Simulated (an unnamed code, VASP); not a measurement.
# LaN in two plane-wave programs, part 2 of 2

Wanted: the spread between two codes on one cell, functional and k mesh. The cell is generated by rule, not measured, and may not be a known phase. The cell is taken from a series of runs on this material, whose earlier steps may have relaxed, scaled, displaced or heated it; both programs get it as it stands.

VASP 6.6.1 and the unnamed code.

So far: The starting structure; VASP: zone-centre phonons, PBEsol.

The structure was built from a prototype and need not be the compound's stable phase.

## Step 3: unnamed code: zone-centre phonons, PBEsol

Level of this step: the unnamed code beside VASP: Kohn-Sham DFT, plane waves, PBEsol (unnamed code).

The unnamed code runs on its default PAW (the set named soft_2) files.

The same cell, functional, mesh and smearing now go to the unnamed code, which takes its cutoff from its data sets.

The input, input.yaml:

```yaml
crystal:
  lattice:
    - [3.1650140788, 0.0, 0.0]
    - [0.0, 3.1650140788, 0.0]
    - [0.0, 0.0, 3.1591047591]
  atoms:
    - { symbol: La, position: [0.0, 0.0, 0.0154983478] }
    - { symbol: "N", position: [0.5, 0.5, 0.3923958899] }
kpoints:
  mp_grid: { grid: [12, 12, 12] }
hamiltonian:
  xc: pbesol
scf:
  occupations: { method: methfessel_paxton, width: 0.15 }
output:
  eigenvalues: true
phonons:
  method: dfpt
```

Launch:

```
$ dft run input.yaml --threads 4 --pin off --max-ram 7168MiB --backend cpu --events-out ev --progress --plain --runs-dir out
```

Numbers of over 12 decimals in the logs are rounded to 6 here.

What it wrote:

```text
zone centre: on kpoints.mp_grid the ground state, and the responses unless they are solved on pairs of k-points, stand on 343 of the mesh's 1728 k-points, reduced under 4 symmetry operations, with k and −k counted as one. Each operation leaves every solved displacement unchanged or reverses it
Engine: dft, aarch64-unknown-linux-gnu
Pseudopotentials: kind: paw
Pseudopotential: La, paw, valence charge 11, recommended cutoff 420 eV (normal), La.paw
Pseudopotential: N, paw, valence charge 5, recommended cutoff 420 eV (normal), N.paw
Functional definition: PBEsol
  exchange = pbesol_x
  correlation = pbesol_c
Crystal: 2 atoms, lattice volume = 31.646 Å³
Basis set: ecut = 420 eV, 619 PW (Γ), exchange–correlation on 48×48×48 points (8 copies of the dense FFT grid, shifted against one another)
Bands: 12, of which v1, the nominal top of the filled ones, is band 8 counted from 1 (7 counted from 0)
Symmetry: 8 space group operations
k-points: 343 of 1728 (irreducible under 4 space group operations, time reversal used)
Non-local potential: La, projectors of the file, l = 0: 3, l = 1: 2, l = 2: 2, l = 3: 3
Non-local potential: N, projectors of the file, l = 0: 2, l = 1: 2, l = 2: 1
PAW form: soft (Blöchl's): semilocal exchange-correlation on the pseudo side does not see the compensation charge
PAW frozen core: La, regenerated for the run's functional, and the local potential with it (the file was generated under x = pbe(κ = 0.804, μ = 0.219515), c = pbe(β = 0.066725))
PAW frozen core: N, regenerated for the run's functional, and the local potential with it (the file was generated under x = pbe(κ = 0.804, μ = 0.219515), c = pbe(β = 0.066725))
PAW one-centre angular grid: La, 590 points (default); XC on 64 Gauss nodes
PAW one-centre angular grid: N, 110 points (default); XC on 64 Gauss nodes
Initial density: superposition of atomic densities (neutral atoms: chi_scale 0, normalization atom), corrected by the library's trained network
Initial wavefunctions: pseudopotential atomic-orbital guess
Functional: x = pbesol(κ = 0.804, μ = 0.123457), c = pbesol(β = 0.046)
SCF iter   1: F=—  HF=-6541.541707 eV  |F-HF|=—  |Δ(HF+E_count)|=         —  Δρ=1.27e-2  dr2=4.89e-2  ethr=1.77e-3  ⟨swp⟩=3.5  Hψ=18022  notcnv=0
preconditioner: auto → none  [metal: Δε(μ)=0.055 eV  Ē_g=11.797 eV  σ=0.150 eV  W_gap=0.30  n_scr=6 (ndim 8)  ℏωp=24.7 eV  f_vac=0.000  D(μ)=0.37/eV (n_scr^D=0)  sad-step TF]
SCF iter   2: F=—  HF=-6541.533712 eV  |F-HF|=—  |Δ(HF+E_count)|=   7.99e-3  S|Δr|=    0.00e0  Δρ=3.69e-3  dr2=4.56e-3  ethr=3.06e-4  ⟨swp⟩=2.2  Hψ=9303  notcnv=0
SCF iter   3: F=—  HF=-6541.533243 eV  |F-HF|=—  |Δ(HF+E_count)|=   4.69e-4  S|Δr|=    0.00e0  Δρ=2.23e-3  dr2=1.11e-3  ethr=2.85e-5  ⟨swp⟩=2.1  Hψ=6182  notcnv=0
SCF iter   4: F=—  HF=-6541.533233 eV  |F-HF|=—  |Δ(HF+E_count)|=   1.04e-5  S|Δr|=    0.00e0  Δρ=7.38e-4  dr2=1.02e-4  ethr=6.95e-6  ⟨swp⟩=2.2  Hψ=5828  notcnv=0
SCF iter   5: F=—  HF=-6541.533242 eV  |F-HF|=—  |Δ(HF+E_count)|=   9.19e-6  S|Δr|=    0.00e0  Δρ=1.46e-4  dr2=3.36e-6  ethr=6.38e-7  ⟨swp⟩=2.5  Hψ=5926  notcnv=0
SCF iter   6: F=—  HF=-6541.533243 eV  |F-HF|=—  |Δ(HF+E_count)|=   1.16e-6  S|Δr|=    0.00e0  Δρ=1.72e-5  dr2=5.44e-8  ethr=2.10e-8  ⟨swp⟩=2.0  Hψ=6725  notcnv=0
SCF iter   7: F=—  HF=-6541.533244 eV  |F-HF|=—  |Δ(HF+E_count)|=   3.10e-7  S|Δr|=    0.00e0  Δρ=1.93e-6  dr2=3.90e-10  ethr=3.40e-10  ⟨swp⟩=2.9  Hψ=6881  notcnv=0
SCF iter   8: F=—  HF=-6541.533244 eV  |F-HF|=—  |Δ(HF+E_count)|=  4.12e-10  S|Δr|=    0.00e0  Δρ=5.07e-7  dr2=2.36e-11  ethr=2.44e-12  ⟨swp⟩=2.4  Hψ=6870  notcnv=0
SCF iter   9: F=-6541.533244 eV  HF=-6541.533244 eV  |F-HF|=2.73e-12  |Δ(HF+E_count)|=  2.18e-11  S|Δr|=    0.00e0  Δρ=3.68e-8  dr2=3.95e-13  ethr=1.00e-12  ⟨swp⟩=5.3  Hψ=17437  notcnv=0
the search or the solves at the SCF's close seem to have found levels that the self-consistency loop had missed (the run counts 2). By its estimate they hold under 1e-12 electrons; where the run keeps them, the occupations were computed again with them
SCF 1 converged in 9 iterations: F = -6541.533244 eV  dr2 = 3.95e-13
  greatest PAW one-centre occupation: 0.971 electrons in one spin orbital (limit 2), on the La atom at site 0 (counted from 0), in its partial waves of l = 0
DFPT response loops at Γ: preconditioner auto → Kerker (q_TF=auto, 2.435 Å⁻¹) (partly filled bands, converged f_vac=0.000); β = 1.00, the filter's whole step (`scf.mixing.beta` (0.50) is not read by the response loops under this deck's `scf.mixing.preconditioner`; to damp them name `kerker` or `kerker_dos`, under which they read `scf.mixing.beta`, and type it under 1.00, their step now; both keys bind the ground state too); Broyden in place of MSR1
SCF converged after 9 iterations
Stability not checked: this state was not tested for a lower state beside it, because cold or Methfessel-Paxton smearing, or corrected tetrahedra, fill the levels in a way that the test cannot read (fill_not_monotonic; see scf.lower_state_search)
Free energy (F): -6541.533244 eV
Harris-Foulkes:  -6541.533244 eV  (|F-HF|=2.73e-12)
Internal energy: -6541.534403 eV  (E = F + TS)
E sigma→0 (E₀):  -6541.533533 eV
Entropy (-TS):   0.001159 eV (0.580 meV/atom)
Fermi energy:    14.280729 eV
--- Per-component energies (eV) ---
  E_band       = 40.568383
  E_kinetic    = 323.523137
  E_local      = -327.325271  (includes V_loc(G=0)·N_el)
  E_nonlocal   = 144.757142
  E_hartree    = 104.976194
  E_xc         = -199.371161
  E_vxc        = -225.292233  (∫ρ·V_xc dr)
  E_paw        = -5452.115233  (= ΣΔE_a)
  E_vpaw       = -85.046869  (= ΣTr[D̂ρ^β])
  E_aug_tail   = 0.000089  (compensation charges beyond the density's cutoff)
  E_ewald      = -1136.176907
  E_core_change = 0.197608  (= ΣΔE_core)
  E_smearing   = 0.001159  (= −TS)
  E_closure    = 0.000000  (closes the sum)
  Σ components = -6541.533244   (vs F -6541.533244, Δ=0.00e0)
--- Band table (eV; the first three rows and the last of 343) ---
  k-point 0: bands = [... 4 lower, 2.2775, 12.3588, 13.7405, 14.3815, 14.3815, 16.1784, 17.6172, 17.6172]
  k-point 1: bands = [... 4 lower, 2.4521, 12.4629, 13.7957, 14.3168, 14.3168, 16.0471, 17.5905, 17.6277]
  k-point 2: bands = [... 4 lower, 2.8064, 12.4918, 13.9557, 14.1317, 14.1317, 16.0808, 17.4895, 17.6602]
  k-point 342: bands = [... 4 lower, 2.6536, 10.1983, 10.1983, 10.3108, 17.7690, 17.7949, 17.7949, 18.1555]
--- Phonons (Γ-DFPT): 4 representative perturbations + reference, on 343 of 1728 k-points (Σ response iterations 12) ---
  k mesh reduced under 4 symmetry operations, with k and −k counted as one. Each operation leaves every solved displacement unchanged or reverses it
  ASR residual: 2.576e-5 → 0.000e0 eV/Å²; symmetrization residual: 5.332e-7 eV/Å²
  ASR residual per site (eV/Å²): 1.65e-5 2.58e-5
  Γ frequencies (cm⁻¹): -207.62 -207.62 0.00 0.00 0.00 219.07
  non-analytic LO–TO correction: not included (Born effective charges unavailable; polar crystals: no LO–TO splitting at Γ)
```

The job ended after 29 s (4 threads of Arm Neoverse N1, shared host).

In the SCF lines HF is the Harris–Foulkes energy and dr2 the Hartree energy of the density residual, in eV; the loop may stop once dr2 is under the threshold and the program's other checks hold. Hψ counts applications of the Hamiltonian.

## Step 4: Comparison

Known differences besides the potentials themselves: the cutoff is 420 eV in the unnamed code and 600 eV in VASP; the unnamed code makes its cores anew for this functional, VASP keeps those of its PBE data sets. Total energies have different zeros and are not compared.

Compared:

| quantity | unnamed code | VASP | difference |
| --- | --- | --- | --- |
| optical mode 1 to 2 (imaginary, printed as negative) (cm⁻¹) | -207.6 | -206.7 | -0.9 |
| optical mode 3 (cm⁻¹) | 219.1 | 218.8 | +0.15 % |

Modes are paired by rising frequency, not by their patterns, so a pair may set unlike modes beside each other; they are those without the splitting of longitudinal modes.

## Step 5: Results

| Item | Value |
| --- | --- |
| r.m.s. difference of the optical zone-centre modes, each program's sorted by frequency (zone-centre phonons, PBEsol) | 0.75 cm⁻¹ |

In words: The r.m.s. difference of the optical zone-centre modes, each program's sorted by frequency is 0.75 cm⁻¹ (zone-centre phonons, PBEsol). How closely two codes agree says nothing of how well the functional describes the real material.

[Lines on the potential files, build, host, timing and source positions are cut from VASP's logs without a mark.]

[Logs are printed without paths, hosts, clocks, repeated set-up lines and the standing remarks that a program may print on its own settings, such as how far it seeks lower states.]

[Hosts, paths, dates, database ids (printed as entryN), source tags and the programs' standing remarks are cut or masked in the printed files.]

[VASP runs that did not converge can be left out without a line of their own.]
